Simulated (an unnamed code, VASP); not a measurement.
# CdF2 in two plane-wave programs, part 3 of 3

Aim: how closely do two programs agree when they are given the same cell, functional and k mesh? The cell is taken from a series of runs on this material, whose earlier steps may have relaxed, scaled, displaced or heated it; both programs get it as it stands.

VASP 6.6.1 and the unnamed code.

So far: Set-up; the unnamed code: zone-centre phonons, PBE, pair 1; VASP: zone-centre phonons, PBE, pair 1; Comparison.

### 5. The unnamed code: zone-centre phonons, PBE, pair 2

Level of this step: the unnamed code beside VASP: Kohn-Sham DFT, plane waves, PBE (unnamed code).

Second derivatives magnify differences that forces hide, and they need a tight electronic threshold.

The cell is taken from a series of runs on this material, whose earlier steps may have relaxed, scaled, displaced or heated it; both programs get it as it stands.

File input.yaml:

```yaml
crystal:
  lattice:
    - [3.518195504, 0.0, 0.0]
    - [-1.759097752, 3.0468466819, 0.0]
    - [0.0, 0.0, 27.6]
  atoms:
    - { symbol: Cd, position: [0.0, 0.0, 0.3623188406] }
    - { symbol: F, position: [0.3333333333, 0.6666666667, 0.3991685215] }
    - { symbol: F, position: [0.6666666667, 0.3333333333, 0.3254691597] }
  periodic: [true, true, false]
kpoints:
  mp_grid: { grid: [9, 9, 1] }
hamiltonian:
  xc: pbe
  pseudopotentials: { kind: paw, paw: { folder: soft_1 } }
scf:
  occupations: { method: fixed }
output:
  eigenvalues: true
phonons:
  method: dfpt
```

Launch:

```
> dft run input.yaml --threads 4 --pin off --max-ram 16384MiB --backend cpu --events-out ev --progress --plain --runs-dir out
```

Numbers of over 12 decimals in the logs are rounded to 6 here.

What it wrote:

```text
[...]
Crystal: 3 atoms, lattice volume = 295.856 Å³
Basis set: ecut = 420 eV, 5751 PW (Γ), exchange–correlation on 48×48×384 points (8 copies of the dense FFT grid, shifted against one another)
Bands: 21, of which v1, the nominal top of the filled ones, is band 17 counted from 1 (16 counted from 0)
Symmetry: 12 space group operations
[...]
k-point 24: bands = [... 13 lower, -10.4955, -9.8975, -9.2009, -9.0707, -2.0390, 0.8567 (0.8567°), 1.7094, 2.4617]
  ° read free of the cell's end (the report's vacuum.weakly_bound_levels)
[...]
ASR residual: 4.207e-5 → 0.000e0 eV/Å²; symmetrization residual: 6.926e-6 eV/Å²
[...]
ASR residual per site (eV/Å²): 4.21e-5 3.16e-5 3.12e-5
  Γ frequencies (cm⁻¹): 0.00 0.00 0.00 229.64 229.64 259.03 259.03 293.01 311.76
[...]
[key lines of the parts left out:]
SCF converged after 10 iterations
Free energy (F): -9872.030726 eV
Fermi energy:    -8.844590 eV
```

Run time: 20 s. Hardware: 4 threads of Arm Neoverse V2, shared host; peak memory 0.92 GiB.

### 6. VASP: zone-centre phonons, PBE, pair 2

The same cell, functional and mesh now go to VASP, with its own data sets.

File INCAR:

```
SYSTEM = CdF2
PREC = Accurate
ENCUT = 600
EDIFF = 1E-08
NELM = 120
ISMEAR = 0
SIGMA = 0.01
LREAL = .FALSE.
ALGO = Normal
GGA = PE
NBANDS = 19
LORBIT = 11
LWAVE = .FALSE.
LCHARG = .FALSE.
ISIF = 2
IBRION = 8
LASPH = .TRUE.
GGA_COMPAT = .FALSE.
EFERMI = MIDGAP
NELMDL = -8
KPAR = 2
```

File POSCAR:

```
CdF2
1.0
    3.5181955040      0.0000000000      0.0000000000
   -1.7590977520      3.0468466819      0.0000000000
    0.0000000000      0.0000000000     27.6000000000
Cd F
1 2
Direct
    0.0000000000      0.0000000000      0.3623188406
    0.3333333333      0.6666666667      0.3991685215
    0.6666666667      0.3333333333      0.3254691597
```

File KPOINTS:

```
Automatic mesh
0
Gamma
9 9 1
0 0 0
```

The projector-augmented-wave data sets are Cd and F (PBE family, release 64).

Launch:

```
> mpirun -np 2 vasp_std
```

What it wrote:

```text
[... set-up lines as in an earlier step ...]
 entering main loop
       N       E                     dE             d eps       ncg     rms          rms(c)
DAV:   1     0.254511072601E+03    0.25451E+03   -0.10703E+04   480   0.113E+03
DAV:   2     0.206686244641E+02   -0.23384E+03   -0.22000E+03   656   0.268E+02
DAV:   3    -0.120107033015E+02   -0.32679E+02   -0.32440E+02   526   0.112E+02
DAV:   4    -0.125519080057E+02   -0.54120E+00   -0.54090E+00   541   0.164E+01
[...]
DAV:  27    -0.106718336347E+02   -0.22755E-07   -0.38593E-11   447   0.101E-04    0.248E-05
DAV:  28    -0.106718336580E+02   -0.23297E-07    0.36658E-11   375   0.807E-05    0.597E-06
DAV:  29    -0.106718336612E+02   -0.31305E-08    0.12865E-10   449   0.205E-05
   1 F= -.10671834E+02 E0= -.10671834E+02  d E =0.000000E+00
 Linear response reoptimize wavefunctions to high precision
DAV:   1    -0.106718336625E+02   -0.13379E-08    0.15990E-10   378   0.128E-05
DAV:   2    -0.106718336625E+02   -0.29104E-10    0.15467E-10   452   0.284E-06
 Linear response DOF=           4
 Linear response progress:
[...]
RMM:  10    -0.530075336842E+00   -0.46799E-07    0.22549E-08  2795   0.496E-05    0.349E-06
RMM:  11    -0.530075311459E+00    0.25384E-07    0.15963E-08  2786   0.225E-05    0.198E-06
RMM:  12    -0.530075317465E+00   -0.60060E-08    0.10097E-08  2634   0.203E-05    0.429E-07
 first order change of Fermi-energy   0.31047E+00
 force on displaced ion       2 direction 1 :  -3.918   0.000  -0.000
 Linear response progress:
  Degree of freedom:   4/  4
       N       E                     dE             d eps       ncg     rms          rms(c)
RMM:   1    -0.565860123200E+00   -0.56586E+00    0.62101E-01   892   0.464E+00
RMM:   2    -0.561252425090E+00    0.46077E-02   -0.80387E-03   706   0.697E-01    0.178E-01
RMM:   3    -0.562138424404E+00   -0.88600E-03   -0.62893E-04   802   0.171E-01    0.981E-02
RMM:   4    -0.563058251375E+00   -0.91983E-03   -0.24650E-04   754   0.986E-02    0.156E-02
[...]
RMM:  17    -0.562907557529E+00    0.23501E-07   -0.23249E-08   891   0.836E-05    0.364E-06
RMM:  18    -0.562907501670E+00    0.55859E-07   -0.28736E-08   894   0.764E-05    0.204E-06
RMM:  19    -0.562907506035E+00   -0.43644E-08   -0.49339E-08   827   0.335E-05    0.164E-06
 first order change of Fermi-energy  -0.21946E+01
 force on displaced ion       2 direction 3 :   0.000  -0.000  -5.555
 Linear response finished
```

OUTCAR, selected parts (step 6):

```text
  Total        0.6211013      0.6211013      0.0206502     -0.0000000      0.0000000      0.0000000
  in kB        3.3635150      3.3635150      0.1118294     -0.0000000      0.0000000      0.0000000
  external PRESSURE =       2.2796198 kB  Pullay stress =       0.0000000 kB

 POSITION                                       TOTAL-FORCE (eV/Angst)
 -----------------------------------------------------------------------------------
      0.00000      0.00000     10.00000        -0.000000      0.000000      0.000000
     -0.00000      2.03123     11.01705        -0.000000     -0.000000      0.068973
      1.75910      1.01562      8.98295         0.000000      0.000000     -0.068973
 -----------------------------------------------------------------------------------
    total drift:                               -0.000000     -0.000000      0.000121

[... 2 further parts left out ...]
```

### 7. Side by side

What differs besides the data sets and the points named for the pairs above, as far as they apply: the data sets hold 34 valence electrons in the unnamed code (on its PAW soft_1 files) and 26 in VASP. Total energies have different zeros and are not compared.

Both answers:

```
                  quantity  unnamed  VASP  difference
optical mode 1 to 2 (cm⁻¹)   229.6  238.4     -3.69 %
optical mode 3 to 4 (cm⁻¹)   259.0  272.0     -4.78 %
     optical mode 5 (cm⁻¹)   293.0  295.2     -0.76 %
     optical mode 6 (cm⁻¹)   311.8  310.0     +0.57 %
```

Modes are paired by rising frequency, not by their patterns, so a pair may set unlike modes beside each other; they are those without the splitting of longitudinal modes. Where the cell holds vacuum, a pressure given here is an average over it and none of the material.

### 8. VASP: zone-centre phonons, PBE, pair 3

Second derivatives magnify differences that forces hide, and they need a tight electronic threshold.

INCAR is that of step 6.

File POSCAR:

```
CdF2
1.0
    3.4826581757      0.0000000000      0.0000000000
   -1.7413290878      3.0776229111      0.0000000000
    0.0000000000      0.0000000000     27.6000000000
Cd F
1 2
Direct
    0.0000000000      0.0000000000      0.3623188406
    0.3323434429      0.6646868858      0.3991789063
    0.6676565571      0.3353131142      0.3254587749
```

KPOINTS is that of step 6.

Launch:

```
> mpirun -np 2 vasp_std
```

What it wrote:

```text
[... set-up lines as in an earlier step ...]
 entering main loop
       N       E                     dE             d eps       ncg     rms          rms(c)
DAV:   1     0.267582622700E+03    0.26758E+03   -0.10374E+04   966   0.112E+03
DAV:   2     0.234781356943E+02   -0.24410E+03   -0.23119E+03  1353   0.269E+02
DAV:   3    -0.119676432182E+02   -0.35446E+02   -0.35354E+02  1077   0.119E+02
DAV:   4    -0.125507354954E+02   -0.58309E+00   -0.58278E+00  1144   0.179E+01
[...]
DAV:  27    -0.106698827965E+02   -0.14690E-07    0.74544E-11   954   0.680E-05    0.217E-05
DAV:  28    -0.106698828220E+02   -0.25489E-07    0.28865E-11   792   0.663E-05    0.969E-06
DAV:  29    -0.106698828246E+02   -0.25234E-08    0.13813E-10   968   0.191E-05
   1 F= -.10669883E+02 E0= -.10669883E+02  d E =0.000000E+00
 Linear response reoptimize wavefunctions to high precision
DAV:   1    -0.106698828258E+02   -0.12410E-08    0.13973E-10   789   0.134E-05
DAV:   2    -0.106698828258E+02   -0.30923E-10    0.13295E-10   970   0.278E-06
 Linear response DOF=           6
 Linear response progress:
[...]
RMM:  11    -0.530256807175E+00    0.19707E-07    0.18509E-10  1774   0.382E-05    0.413E-06
RMM:  12    -0.530256794834E+00    0.12341E-07   -0.13336E-09  1690   0.272E-05    0.276E-06
RMM:  13    -0.530256795283E+00   -0.44952E-09   -0.34343E-09  1801   0.345E-05    0.208E-06
 first order change of Fermi-energy   0.42989E+00
 force on displaced ion       2 direction 2 :  -0.000  -3.827   0.170
 Linear response progress:
  Degree of freedom:   6/  6
       N       E                     dE             d eps       ncg     rms          rms(c)
RMM:   1    -0.566264981923E+00   -0.56626E+00    0.61701E-01  1895   0.465E+00
RMM:   2    -0.561259913953E+00    0.50051E-02   -0.82985E-03  1473   0.712E-01    0.178E-01
RMM:   3    -0.562147652662E+00   -0.88774E-03   -0.63838E-04  1679   0.173E-01    0.981E-02
RMM:   4    -0.563065368479E+00   -0.91772E-03   -0.24700E-04  1578   0.986E-02    0.157E-02
[...]
RMM:  17    -0.562915836179E+00    0.26995E-07   -0.20536E-08  1865   0.102E-04    0.375E-06
RMM:  18    -0.562915781987E+00    0.54193E-07   -0.26457E-08  1866   0.854E-05    0.210E-06
RMM:  19    -0.562915782383E+00   -0.39605E-09   -0.16180E-08  1711   0.429E-05    0.137E-06
 first order change of Fermi-energy  -0.21963E+01
 force on displaced ion       2 direction 3 :   0.000   0.161  -5.564
 Linear response finished
```

From OUTCAR (step 8):

```text
  Total        0.8156736      0.4256463      0.0203127      0.0000000     -0.0132292     -0.0000000
  in kB        4.4176536      2.3052821      0.1100130      0.0000000     -0.0716486     -0.0000000
  external PRESSURE =       2.2776495 kB  Pullay stress =       0.0000000 kB

 POSITION                                       TOTAL-FORCE (eV/Angst)
 -----------------------------------------------------------------------------------
      0.00000      0.00000     10.00000         0.000000     -0.000000      0.000000
      0.00000      2.04566     11.01734        -0.000000     -0.006461      0.068773
      1.74133      1.03197      8.98266         0.000000      0.006461     -0.068773
 -----------------------------------------------------------------------------------
    total drift:                               -0.000000     -0.000002      0.000123

[... 1 part as in an earlier step ...]

[... 1 further part left out ...]
```

### 9. The unnamed code: zone-centre phonons, PBE, pair 3

The same cell, functional and mesh now go to the unnamed code, which takes its cutoff from its data sets.

The cell is taken from a series of runs on this material, whose earlier steps may have relaxed, scaled, displaced or heated it; both programs get it as it stands.

input.yaml, the sections that differ from step 5:

```yaml
crystal:
  lattice:
    - [3.4826581757, 0.0, 0.0]
    - [-1.7413290878, 3.0776229111, 0.0]
    - [0.0, 0.0, 27.6]
  atoms:
    - { symbol: Cd, position: [0.0, 0.0, 0.3623188406] }
    - { symbol: F, position: [0.3323434429, 0.6646868858, 0.3991789063] }
    - { symbol: F, position: [0.6676565571, 0.3353131142, 0.3254587749] }
  periodic: [true, true, false]
# kpoints, hamiltonian, scf, output, phonons: as in step 5
```

Launch:

```
> dft run input.yaml --threads 4 --pin off --max-ram 16384MiB --backend cpu --events-out ev --progress --plain --runs-dir out
```

What it wrote:

```text
[...]
Crystal: 3 atoms, lattice volume = 295.825 Å³
Basis set: ecut = 420 eV, 5751 PW (Γ), exchange–correlation on 48×48×384 points (8 copies of the dense FFT grid, shifted against one another)
Bands: 21, of which v1, the nominal top of the filled ones, is band 17 counted from 1 (16 counted from 0)
Symmetry: 4 space group operations
[...]
k-point 24: bands = [... 13 lower, -10.5066, -9.8707, -9.1868, -9.0916, -2.0039, 0.8937 (0.8937°), 1.6741, 2.4615]
  ° read free of the cell's end (the report's vacuum.weakly_bound_levels)
[...]
ASR residual: 2.202e-5 → 0.000e0 eV/Å²; symmetrization residual: 6.488e-6 eV/Å²
[...]
ASR residual per site (eV/Å²): 2.20e-5 1.43e-5 1.48e-5
  Γ frequencies (cm⁻¹): 0.00 0.00 0.00 226.55 232.48 253.79 263.00 293.17 312.74
[...]
[key lines of the parts left out:]
SCF converged after 10 iterations
Free energy (F): -9872.028804 eV
Fermi energy:    -8.831989 eV
```

The job ended after 29 s (4 threads of Arm Neoverse V2, shared host; peak memory 0.92 GiB).

### 10. Comparison

What differs besides the data sets and the points named for the pairs above, as far as they apply: the data sets hold 34 valence electrons in the unnamed code (on its PAW soft_1 files) and 26 in VASP. Total energies have different zeros and are not compared.

The two programs side by side:

```
             quantity  unnamed  VASP  difference
optical mode 1 (cm⁻¹)   226.6  236.1     -4.05 %
optical mode 2 (cm⁻¹)   232.5  240.5     -3.33 %
optical mode 3 (cm⁻¹)   253.8  266.6     -4.80 %
optical mode 4 (cm⁻¹)   263.0  275.7     -4.60 %
optical mode 5 (cm⁻¹)   293.2  295.6     -0.81 %
optical mode 6 (cm⁻¹)   312.7  311.6     +0.36 %
```

Modes are paired by rising frequency, not by their patterns, so a pair may set unlike modes beside each other; they are those without the splitting of longitudinal modes. Where the cell holds vacuum, a pressure given here is an average over it and none of the material.

### 11. Summary of results

```
r.m.s. difference of the optical zone-centre modes, each program's sorted by frequency (zone-centre phonons, PBE, pair 1) : 9.8 cm⁻¹
difference in optical mode 3 (zone-centre phonons, PBE, pair 1)                                                           : -5.0 %
r.m.s. difference of the optical zone-centre modes, each program's sorted by frequency (zone-centre phonons, PBE, pair 2) : 9.1 cm⁻¹
difference in optical mode 3 to 4 (zone-centre phonons, PBE, pair 2)                                                      : -4.8 %
r.m.s. difference of the optical zone-centre modes, each program's sorted by frequency (zone-centre phonons, PBE, pair 3) : 9.0 cm⁻¹
difference in optical mode 3 (zone-centre phonons, PBE, pair 3)                                                           : -4.8 %
```

**Reading.** The r.m.s. difference of the optical zone-centre modes, each program's sorted by frequency is 9.8 cm⁻¹ (zone-centre phonons, PBE, pair 1). The data sets hold unlike numbers of valence electrons (34 in the unnamed code and 26 in VASP), so part of the differences may come from the potentials. Among the rows given in per cent, the largest difference of the zone-centre phonons, PBE, pair 1 pair is in optical mode 3, -5.0 %. Among the rows given in per cent, the largest difference of the zone-centre phonons, PBE, pair 2 pair is in optical mode 3 to 4, -4.8 %. Among the rows given in per cent, the largest difference of the zone-centre phonons, PBE, pair 3 pair is in optical mode 3, -4.8 %. How closely two codes agree says nothing of how well the functional describes the real material.

[Lines on the potential files, build, host, timing and source positions are cut from VASP's logs without a mark.]

[Logs are printed without paths, hosts, clocks, repeated set-up lines and the standing remarks that a program may print on its own settings, such as how far it seeks lower states.]

[Hosts, paths, dates, database ids (printed as entryN), source tags and the programs' standing remarks are cut or masked in the printed files.]

[VASP runs that did not converge can be left out without a line of their own.]
